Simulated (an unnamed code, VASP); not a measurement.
# SnSe2 in two plane-wave programs, part 2 of 2

Wanted: the spread between two codes on one cell, functional and k mesh. Of the first pair: The structure shown is the start of the unnamed-code relaxation below; VASP solves that cell, so the two are compared at the walk's first step.

VASP 6.6.1 and the unnamed code.

So far: The starting structure; the unnamed code: relaxation, r2SCAN with D3(BJ); VASP: single point, r2SCAN with D3(BJ), start cell, pair 1.

## Step 3: VASP: single point, r2SCAN with D3(BJ), start cell, pair 1 (continued)

Level of this step: r2SCAN with D3(BJ); plane waves and PAW (Se, Sn_d) (VASP).

Numbers of over 12 decimals in the logs are rounded to 6 here.

From OUTCAR (step 3):

```text
ion  position               nearest neighbor table
   1  0.333  0.667  0.000-   3 2.77   3 2.77   3 2.77
   2  0.667  0.333  0.518-   3 2.77   3 2.77   3 2.77
   3  0.000  0.000  0.259-   1 2.77   2 2.77   1 2.77   2 2.77   1 2.77   2 2.77

  LATTYP: Found a hexagonal cell.
 ALAT       =     3.9200000000
 C/A-ratio  =     1.5663265306

 Subroutine GETGRP returns: Found 12 space group operations
 (whereof  6 operations were pure point group operations)

The static configuration has the point symmetry C_3v.
 The point group associated with its full space group is D_3d.

 Found     35 irreducible k-points:

   k-points           NKPTS =     35   k-points in BZ     NKDIM =     35   number of bands    NBANDS=     19

   dimension x,y,z NGX =    28 NGY =   28 NGZ =   42
   dimension x,y,z NGXF=    56 NGYF=   56 NGZF=   84

   ENCUT  =  440.0 eV  32.34 Ry    5.69 a.u.   6.70  6.70 10.50*2*pi/ulx,y,z

   NELECT =      26.0000    total number of electrons

 k-points in reciprocal lattice and weights: Automatic mesh
   0.00000000  0.00000000  0.00000000       0.004
   0.12500000 -0.00000000  0.00000000       0.023
   0.25000000 -0.00000000  0.00000000       0.023
   0.37500000 -0.00000000  0.00000000       0.023
   0.50000000 -0.00000000  0.00000000       0.012
   0.12500000  0.12500000  0.00000000       0.023
   0.25000000  0.12500000  0.00000000       0.047
   0.37500000  0.12500000  0.00000000       0.047
   0.25000000  0.25000000  0.00000000       0.023
[...]
0.25000000  0.25000000  0.50000000       0.023
   0.37500000  0.25000000  0.50000000       0.023

 average (electrostatic) potential at core
       1 -58.3595       2 -58.3595       3-108.9614

 E-fermi :   3.8315

 k-point     1 :       0.0000    0.0000    0.0000
  band No.  band energies     occupation
    ...
      9       2.6799      2.00000
     10       2.6799      2.00000
     11       2.8934      2.00000
     12       2.8934      2.00000
     13       3.3714      2.00000
     14       4.3365      0.00000
     15       6.7041      0.00000
     16       8.1765      0.00000
     17       8.1765      0.00000
     18      12.1836      0.00000
    ...

 k-point     2 :       0.1250   -0.0000    0.0000
  band No.  band energies     occupation
    ...
      9       1.3405      2.00000
     10       2.1325      2.00000
     11       2.2325      2.00000
     12       3.1576      2.00000
     13       3.4184      2.00000
     14       5.2977      0.00000
     15       7.3002      0.00000
     16       7.9637      0.00000
     17       8.4140      0.00000
     18      11.4828      0.00000
    ...

 k-point     3 :       0.2500   -0.0000    0.0000
  band No.  band energies     occupation
    ...
      9      -0.0182      2.00000
     10       1.1179      2.00000
     11       1.4720      2.00000
     12       3.1629      2.00000
     13       3.1905      2.00000
     14       5.3557      0.00000
     15       7.5096      0.00000
     16       8.7698      0.00000
     17       9.1323      0.00000
     18      10.2855      0.00000
    ...

 Edisp (eV)   -0.48035

  Total      -1.94698    -1.94698    -1.31988    -0.00000    -0.00000     0.00000
  in kB     -38.17699   -38.17700   -25.88059    -0.00000    -0.00000     0.00000
  external pressure =      -34.08 kB  Pullay stress =        0.00 kB

  energy-cutoff  :      440.00
  volume of cell :       81.71
      direct lattice vectors                 reciprocal lattice vectors
     3.920000000  0.000000000  0.000000000     0.255102041  0.147283214  0.000000000
    -1.960000000  3.394820000  0.000000000     0.000000000  0.294566428  0.000000000
     0.000000000  0.000000000  6.140000000     0.000000000  0.000000000  0.162866450

 POSITION                                       TOTAL-FORCE (eV/Angst)
 -----------------------------------------------------------------------------------
     -0.00000      2.26321      0.00000        -0.000000      0.000000      0.416633
      1.96000      1.13161      3.18000         0.000000     -0.000000     -0.416633
      0.00000      0.00000      1.59000         0.000000     -0.000000     -0.000000
 -----------------------------------------------------------------------------------
    total drift:                                0.000000      0.000000     -0.000621

  FREE ENERGIE OF THE ION-ELECTRON SYSTEM (eV)
  ---------------------------------------------------
  free  energy   TOTEN  =       -55.0646278219 eV

  energy  without entropy=      -55.0646278219  energy(sigma->0) =      -55.06462782

 total charge
# of ion       s       p       d       tot
------------------------------------------
    1        1.483   2.329   0.024   3.836
    2        1.483   2.329   0.024   3.836
    3        1.031   0.989  10.078  12.098
--------------------------------------------------
tot          3.996   5.647  10.127  19.770

[... 3 further parts left out ...]
```

The run ends at a pressure of -3.41 GPa, with forces up to 0.42 eV/Å.

## Step 4: Side by side

Known differences besides the potentials themselves: VASP keeps PBE cores, the unnamed code makes them for the functional; fixed occupations in the unnamed code, narrow Gaussian smearing in VASP; the data sets hold 46 valence electrons in the unnamed code (on its default PAW (the set named soft_2) files) and 26 in VASP; the cutoff is 500 eV in the unnamed code and 440 eV in VASP. Total energies have different zeros and are not compared.

Forces (eV/Å; atoms numbered as in POSCAR):

```csv
atom,"unnamed code x, y, z","VASP x, y, z"
Se1,"0.000, 0.000, 0.426","0.000, 0.000, 0.417"
Se2,"0.000, 0.000, -0.426","0.000, 0.000, -0.417"
Sn3,"0.000, 0.000, 0.000","0.000, 0.000, 0.000"
```

The forces differ by 4.3 meV/Å r.m.s., which is 2.2 % of the r.m.s. force of 0.196 eV/Å (both taken over all components).

## Step 5: unnamed code: relaxation, r2SCAN with D3(BJ)

This run makes the geometry at which the two programs are then compared. The cell compared in this pair holds 80.91 Å³, against 81.71 Å³ for the pair before.

The structure compared here is the end of the unnamed-code relaxation.

This is the run of step 2 again, met here at its other cell.

## Step 6: VASP: single point, r2SCAN with D3(BJ), cell relaxed in part, pair 2

The same cell, functional and mesh now go to VASP, with its own data sets.

Input file INCAR:

```
SYSTEM = SnSe2
PREC = Accurate
ENCUT = 550
EDIFF = 1E-06
NELM = 120
ISMEAR = 0
SIGMA = 0.01
LREAL = .FALSE.
ALGO = Normal
METAGGA = R2SCAN
IVDW = 12
VDW_S6 = 1
VDW_S8 = 0.78981345
VDW_A1 = 0.49484001
VDW_A2 = 5.73083694
LASPH = .TRUE.
NBANDS = 19
LORBIT = 11
LWAVE = .FALSE.
LCHARG = .FALSE.
ISIF = 2
GGA_COMPAT = .FALSE.
EFERMI = MIDGAP
LMIXTAU = .TRUE.
KPAR = 2
```

Input file POSCAR:

```
SnSe2
1.0
    3.9200000000      0.0000000000      0.0000000000
   -1.9600000000      3.3948195828      0.0000000000
    0.0000000000      0.0000000000      6.0799624017
Se Sn
2 1
Direct
    0.3333333333      0.6666666667      0.0052653524
    0.6666666667      0.3333333333      0.5126499570
    0.0000000000      0.0000000000      0.2589576547
```

Input file KPOINTS:

```
Automatic mesh
0
Gamma
8 8 4
0 0 0
```

PAW data sets: Se and Sn_d (PBE family, release 64).

Command:

```bash
$ mpirun -np 2 vasp_std
```

Output:

```text
[banner, memory and clock lines left out]
running    2 mpi-ranks, on    1 nodes
[...]
[... a notice as in an earlier step ...]

 LDA part: xc-table for (None), standard interpolation
 POSCAR, INCAR and KPOINTS ok, starting setup
[...]
entering main loop
       N       E                     dE             d eps       ncg     rms          rms(c)
DAV:   1     0.166652809688E+03    0.16665E+03   -0.13165E+04  1333   0.168E+03
DAV:   2    -0.340772111363E+02   -0.20073E+03   -0.19427E+03  1408   0.399E+02
DAV:   3    -0.582822514154E+02   -0.24205E+02   -0.23669E+02  1620   0.123E+02
DAV:   4    -0.590852271694E+02   -0.80298E+00   -0.80131E+00  1621   0.235E+01
[...]
DAV:  19    -0.546016141700E+02   -0.22001E-04   -0.23339E-05  1354   0.444E-02    0.596E-03
DAV:  20    -0.546016154918E+02   -0.13218E-05   -0.12533E-06  1024   0.914E-03    0.401E-03
DAV:  21    -0.546016154485E+02    0.43333E-07   -0.18700E-07   707   0.329E-03
   1 F= -.55086544E+02 E0= -.55086544E+02  d E =0.000000E+00
```

Parts of OUTCAR (step 6):

```text
 Edisp (eV)   -0.48493

  Total      -1.44355    -1.44355     0.01172     0.00000     0.00000    -0.00000
  in kB     -28.58510   -28.58510     0.23214     0.00000     0.00000    -0.00000
  external pressure =      -18.98 kB  Pullay stress =        0.00 kB

 POSITION                                       TOTAL-FORCE (eV/Angst)
 -----------------------------------------------------------------------------------
     -0.00000      2.26321      0.03201         0.000000     -0.000000     -0.011693
      1.96000      1.13161      3.11689        -0.000000      0.000000      0.011693
      0.00000      0.00000      1.57445         0.000000      0.000000      0.000000
 -----------------------------------------------------------------------------------
    total drift:                               -0.000000     -0.000000     -0.000240

  FREE ENERGIE OF THE ION-ELECTRON SYSTEM (eV)
  ---------------------------------------------------
  free  energy   TOTEN  =       -55.0865438989 eV

  energy  without entropy=      -55.0865438989  energy(sigma->0) =      -55.08654390

[... 1 part as in an earlier step ...]

[... 2 further parts left out ...]
[key lines of the parts left out:]
E-fermi :   3.9921
```

The run ends at a pressure of -1.90 GPa, with forces up to 0.012 eV/Å.

## Step 7: Side by side

What differs besides the data sets and the points named for the pairs above, as far as they apply: the data sets hold 46 valence electrons in the unnamed code (on its default PAW (the set named soft_2) files) and 26 in VASP; the cutoff is 500 eV in the unnamed code and 550 eV in VASP; the unnamed code's pressure holds a Pulay correction, VASP's none. Total energies have different zeros and are not compared.

The two programs side by side:

```csv
quantity,unnamed code,VASP,difference
pressure (GPa),-1.93,-1.90,-0.04
gap on the k mesh (eV),0.831,0.829,+0.002
```

The largest component of a force difference here is 11 meV/Å. A gap on the mesh is an upper bound, since the band edges may lie between its points.

## Step 8: Summary of results

```
r.m.s. force difference (single point, r2SCAN with D3(BJ), start cell, pair 1)                   : 4.3 meV/Å
difference in gap on the k mesh (single point, r2SCAN with D3(BJ), cell relaxed in part, pair 2) : 0.0021 eV
```

The r.m.s. force difference is 4.3 meV/Å (single point, r2SCAN with D3(BJ), start cell, pair 1), within the 12 meV/Å picked in this series as the mark of a large difference. The data sets hold unlike numbers of valence electrons (46 in the unnamed code and 26 in VASP), so part of the differences may come from the potentials. Such differences can come from data sets, numerical settings and the points named under the comparisons, not from the functional's error against experiment.

[Lines on the potential files, build, host, timing and source positions are cut from VASP's logs without a mark.]

[Logs are printed without paths, hosts, clocks, repeated set-up lines and the standing remarks that a program may print on its own settings, such as how far it seeks lower states.]

[Hosts, paths, dates, database ids (printed as entryN), source tags and the programs' standing remarks are cut or masked in the printed files.]

[VASP runs that did not converge can be left out without a line of their own.]
